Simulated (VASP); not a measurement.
All values below come from HSE06 screened hybrid, VASP's PBE PAW potentials (set 64) (plane waves; VASP 6.6.1).

VASP input:

POSCAR:
```
Sn24FO47
9.6469150
  0.9999999763   0.0000000000   0.0000000000
  0.0000000000   0.9999999763   0.0000000000
  0.0000000000   0.0000000000   1.0076383006
Sn O F
24 47 1
Direct
  0.2498234278   0.2499523362   0.1664875426
  0.0025858471   0.9971861781   0.9999246592
  0.2495941113   0.2495074443   0.5000028997
  0.9972088437   0.0026518071   0.3319451497
  0.2497863178   0.2499948230   0.8334974613
  0.9971241203   0.0026282303   0.6679134546
  0.2505240595   0.7492936989   0.1672430628
  0.0001148140   0.4999964077   0.9999547661
  0.2389033374   0.7608812594   0.4999331780
  0.9998727946   0.4994873381   0.3334478142
  0.2504841186   0.7492704203   0.8326673140
  0.9998582273   0.4994881582   0.6664411225
  0.7521759357   0.2476715280   0.1654766167
  0.4998603006   0.9996774842   0.9999634807
  0.7499492210   0.2497815671   0.5000002153
  0.5003207706   0.9999229108   0.3334432767
  0.7520907706   0.2477306169   0.8344990263
  0.5002537010   0.9998621010   0.6664707254
  0.7498004970   0.7499905285   0.1664945538
  0.4986361933   0.5011693453   0.9999859157
  0.7502821984   0.7502235808   0.4999687920
  0.5080110865   0.4917312143   0.3256034642
  0.7497776942   0.7499566483   0.8334592750
  0.5079594207   0.4918111673   0.6744126018
  0.0975859492   0.4037367767   0.1671487370
  0.4024821681   0.0963836558   0.1670929365
  0.3468864882   0.3472502300   0.9999860219
  0.1532285779   0.1525821747   0.9999839115
  0.0969233147   0.4027757365   0.4999502946
  0.4024945463   0.0965197464   0.4999558388
  0.3476835326   0.3495548274   0.3345438999
  0.1530135659   0.1537692700   0.3331862694
  0.0976121953   0.4037802198   0.8327754724
  0.4024459120   0.0964012760   0.8328318315
  0.3476386738   0.3496053551   0.6654258906
  0.1531019706   0.1538017091   0.6667500731
  0.0975492422   0.9022756542   0.1685554795
  0.4043447329   0.5955407251   0.1690131700
  0.3476942522   0.8451136175   0.9999796843
  0.1546111051   0.6521124000   0.9999040545
  0.0912059455   0.9084520678   0.4999274494
  0.3478912799   0.8442811763   0.3360165085
  0.1553723937   0.6520110492   0.3359156506
  0.0975944235   0.9023477734   0.8313031266
  0.4041779199   0.5955440268   0.8309950550
  0.3478576201   0.8442197096   0.6639489773
  0.1553197785   0.6520447398   0.6639756908
  0.5996485782   0.4001406021   0.1611737950
  0.9038339073   0.0960396715   0.1651108563
  0.8491083331   0.3454241289   0.9999857477
  0.6543888018   0.1506683736   0.9999797104
  0.5940904137   0.4057510210   0.5000334880
  0.9016166615   0.0982309955   0.4999134394
  0.8445813712   0.3481138178   0.3332084874
  0.6517045410   0.1551439580   0.3331651605
  0.5996976420   0.4003141307   0.8387858004
  0.9038559712   0.0960582999   0.8347776618
  0.8445774186   0.3481098366   0.6667427544
  0.6516985583   0.1551345220   0.6667887478
  0.5959362026   0.9020942077   0.1671558250
  0.9033436217   0.5973135837   0.1671165853
  0.8471618726   0.8466051345   0.9999627427
  0.6525140630   0.6529684732   0.9999649905
  0.5970477311   0.9029421502   0.4999363338
  0.9032406475   0.5973061422   0.4999549221
  0.8459455380   0.8468075436   0.3331462895
  0.6501403376   0.6521369007   0.3345848724
  0.5960333439   0.9021687578   0.8327727695
  0.9032496178   0.5972062748   0.8327968772
  0.8460181004   0.8467460587   0.6667889011
  0.6499262425   0.6523223661   0.6653032604
  0.4010500861   0.5978493376   0.4999085897
```

INCAR:
```
! general
SYSTEM    =  Sn24FO47
PREC      =  Normal
ENCUT     =  400
LREAL     =  Auto
LASPH     =  .TRUE.   ! aspherical one-centre terms
ISYM      =  0

! electronic loop
EDIFF     =  1E-5   ! SCF stop (eV)
NELM      =  50   ! most electronic steps
NELMIN    =  4
ALGO      =  Normal   ! blocked Davidson
LMAXMIX   =  4   ! l cut-off of mixed one-centre charges

! smearing
ISMEAR    =  0
SIGMA     =  0.05   ! width (eV)

! functional
GGA       =  PE
LHFCALC   =  .TRUE.
AEXX      =  0.25
HFSCREEN  =  0.2
PRECFOCK  =  Fast

! spin
ISPIN     =  2   ! spin-polarised
NUPDOWN   =  1

! ions
ISIF      =  0

! output
LWAVE     =  .FALSE.
LCHARG    =  .FALSE.
LORBIT    =  10
```

File KPOINTS:
```
kpoints
0
gamma
1 1 1
```

POTCAR, in this order: Sn O F (PBE.64 set). Program: vasp_gam. Read from the step before: WAVECAR. The INCAR's line for the spin-polarised start is left out here.

Output

OSZICAR:
```
       N       E                     dE             d eps       ncg     rms          rms(c)
DAV:   1    -0.568429742601E+03   -0.56843E+03   -0.15035E+01   944   0.976E+00    0.450E+00
DAV:   2    -0.568551522417E+03   -0.12178E+00   -0.68329E-01  1008   0.158E+00    0.305E+00
DAV:   3    -0.568462196734E+03    0.89326E-01   -0.84585E-02  1040   0.545E-01    0.177E+00
DAV:   4    -0.568441473760E+03    0.20723E-01   -0.25974E-02  1040   0.283E-01    0.102E+00
DAV:   5    -0.568433999478E+03    0.74743E-02   -0.40943E-03  1016   0.148E-01    0.566E-01
DAV:   6    -0.568431408163E+03    0.25913E-02   -0.18095E-03  1016   0.106E-01    0.306E-01
DAV:   7    -0.568430588021E+03    0.82014E-03   -0.46107E-04  1032   0.529E-02    0.169E-01
DAV:   8    -0.568430316357E+03    0.27166E-03   -0.13214E-04  1000   0.269E-02    0.955E-02
DAV:   9    -0.568430232567E+03    0.83790E-04   -0.42889E-05   824   0.152E-02    0.548E-02
DAV:  10    -0.568430208288E+03    0.24279E-04   -0.14529E-05   584   0.100E-02    0.313E-02
DAV:  11    -0.568430202532E+03    0.57557E-05   -0.60981E-06   512   0.628E-03
   1 F= -.56843020E+03 E0= -.56843020E+03  d E =-.635069E-20  mag=     1.0000
```

File OUTCAR:
```
------------------------ aborting loop because EDIFF is reached ----------------------------------------
  volume of cell :      904.63
      direct lattice vectors                 reciprocal lattice vectors
     9.646914772  0.000000000  0.000000000     0.103660084  0.000000000  0.000000000
     0.000000000  9.646914772  0.000000000     0.000000000  0.103660084  0.000000000
     0.000000000  0.000000000  9.720601037     0.000000000  0.000000000  0.102874297
 POSITION                                       TOTAL-FORCE (eV/Angst)
 -----------------------------------------------------------------------------------
      2.41003      2.41127      1.61836        -0.022023     -0.010303     -0.033239
      0.02495      9.61977      9.71987        -0.020186      0.019923      0.000226
      2.40781      2.40698      4.86033        -0.019640     -0.008490     -0.006635
      9.61999      0.02558      3.22671        -0.008234     -0.008133     -0.003940
      2.40967      2.41168      8.10210        -0.017978     -0.017335      0.028816
      9.61917      0.02535      6.49252         0.010795      0.001919      0.006016
      2.41678      7.22837      1.62570         0.009712     -0.010818     -0.036627
      0.00111      4.82342      9.72016         0.009294     -0.003239      0.000325
      2.30468      7.34016      4.85965        -0.103337      0.099419      0.003498
      9.64569      4.81851      3.24131        -0.000967     -0.001252     -0.008424
      2.41640      7.22815      8.09403         0.008315      0.001048      0.038528
      9.64555      4.81852      6.47821         0.004177     -0.002141      0.011827
      7.25618      2.38927      1.60853        -0.007136      0.001245     -0.034785
      4.82211      9.64380      9.72025        -0.000648     -0.011272     -0.002010
      7.23470      2.40962      4.86030         0.042489     -0.039691     -0.004131
      4.82655      9.64617      3.24127        -0.001516     -0.002762     -0.006696
      7.25536      2.38984      8.11183         0.003638     -0.007749      0.033215
      4.82590      9.64558      6.47850         0.004570      0.007602      0.007747
      7.23326      7.23509      1.61843         0.012701      0.018654     -0.033530
      4.81030      4.83474      9.72046         0.019394     -0.016645      0.005734
      7.23791      7.23734      4.86000         0.004134      0.030169     -0.003977
      4.90074      4.74369      3.16506         0.059811     -0.061477     -0.181982
      7.23304      7.23477      8.10173         0.011448      0.025255      0.031608
      4.90024      4.74446      6.55570         0.051457     -0.060617      0.171430
      0.94140      3.89481      1.62479        -0.080867      0.065121     -0.008912
      3.88271      0.92980      1.62424         0.077820     -0.065365     -0.003923
      3.34638      3.34989      9.72047        -0.075275     -0.073290     -0.000123
      1.47818      1.47195      9.72044         0.081957      0.062422      0.000105
      0.93501      3.88554      4.85982        -0.095571      0.071180      0.000864
      3.88283      0.93112      4.85987         0.066967     -0.066889      0.001672
      3.35407      3.37213      3.25197        -0.006802     -0.056319      0.017199
      1.47611      1.48340      3.23877         0.076683      0.087719      0.017672
      0.94166      3.89523      8.09508        -0.084320      0.064928      0.007566
      3.88236      0.92997      8.09563         0.082657     -0.069144      0.004998
      3.35364      3.37261      6.46834        -0.000014     -0.051896     -0.015301
      1.47696      1.48371      6.48121         0.060176      0.075556     -0.016953
      0.94105      8.70418      1.63846        -0.072549      0.071058     -0.041432
      3.90068      5.74513      1.64291         0.103550     -0.110765     -0.028509
      3.35418      8.15274      9.72040        -0.092440     -0.068419     -0.002629
      1.49152      6.29087      9.71967         0.069675      0.092781      0.008735
      0.87986      8.76376      4.85960         0.016847     -0.010854      0.002660
      3.35608      8.14471      3.26628        -0.139637     -0.063188      0.055885
      1.49886      6.28990      3.26530         0.066960      0.135789      0.060439
      0.94149      8.70487      8.08077        -0.074360      0.067914      0.042217
      3.89907      5.74516      8.07777         0.118713     -0.118936      0.025475
      3.35575      8.14412      6.45398        -0.134346     -0.059076     -0.062674
      1.49836      6.29022      6.45424         0.067006      0.133923     -0.062878
      5.78476      3.86012      1.56671        -0.106174      0.106098      0.087105
      8.71921      0.92649      1.60498         0.065690     -0.069281      0.027314
      8.19128      3.33228      9.72046        -0.083479     -0.072274     -0.001685
      6.31283      1.45348      9.72040         0.074990      0.086373     -0.000981
      5.73114      3.91425      4.86063        -0.114659      0.111358     -0.001452
      8.69782      0.94763      4.85946         0.060493     -0.063147      0.005084
      8.14760      3.35822      3.23899        -0.060466     -0.097115      0.032512
      6.28694      1.49666      3.23857         0.098154      0.066584      0.032910
      5.78523      3.86180      8.15350        -0.106310      0.098314     -0.086675
      8.71942      0.92667      8.11454         0.058965     -0.063824     -0.028263
      8.14757      3.35819      6.48114        -0.060070     -0.097034     -0.030566
      6.28688      1.49657      6.48159         0.095328      0.065063     -0.030893
      5.74895      8.70243      1.62486        -0.059363      0.084965     -0.010274
      8.71448      5.76223      1.62447         0.068214     -0.080378     -0.007784
      8.17250      8.16713      9.72024        -0.059849     -0.083682     -0.001109
      6.29475      6.29913      9.72026         0.072002      0.071603      0.001018
      5.75967      8.71061      4.85968        -0.070152      0.091641      0.003927
      8.71349      5.76216      4.85986         0.065309     -0.069047      0.000886
      8.16076      8.16908      3.23838        -0.079069     -0.069706      0.019205
      6.27185      6.29111      3.25237         0.053169      0.003385      0.017982
      5.74988      8.70315      8.09505        -0.066640      0.084152      0.009182
      8.71357      5.76120      8.09529         0.067476     -0.074649      0.005326
      8.16146      8.16849      6.48159        -0.086455     -0.073546     -0.019237
      6.26978      6.29290      6.46715         0.060006     -0.001436     -0.011415
      3.86890      5.76740      4.85941         0.029792     -0.011975      0.002738
 -----------------------------------------------------------------------------------
    total drift:                                0.026708      0.025720     -0.001799
  FREE ENERGIE OF THE ION-ELECTRON SYSTEM (eV)
  ---------------------------------------------------
  free  energy   TOTEN  =      -568.4302025321 eV

  energy  without entropy=     -568.4302025321  energy(sigma->0) =     -568.43020253

  exchange ACFDT corr.  =         0.00000000  see jH, gK, PRB 81, 115126

 total charge

# of ion       s       p       d       tot
------------------------------------------
    1        1.054   1.641   0.732   3.426
    2        1.052   1.648   0.739   3.439
    3        1.054   1.650   0.739   3.443
    4        1.053   1.665   0.751   3.470
    5        1.054   1.641   0.732   3.427
    6        1.053   1.664   0.751   3.468
    7        1.053   1.634   0.727   3.414
    8        1.053   1.643   0.734   3.430
    9        1.069   1.665   0.739   3.472
   10        1.054   1.646   0.736   3.436
   11        1.053   1.635   0.728   3.416
   12        1.054   1.646   0.736   3.437
   13        1.054   1.668   0.753   3.474
   14        1.053   1.643   0.734   3.430
   15        1.055   1.653   0.740   3.448
   16        1.054   1.647   0.737   3.437
...
```
(Selected blocks of OUTCAR.)

The supercell is sampled at Γ alone, which is coarse: total energies, pressure and levels can be off, energies of defects by several tenths of an eV. The run has a spin-polarised start.

The cell is a neutral supercell of rutile SnO2 with one O replaced by F (F_O2). The cell's shape comes from a PBE relaxation.
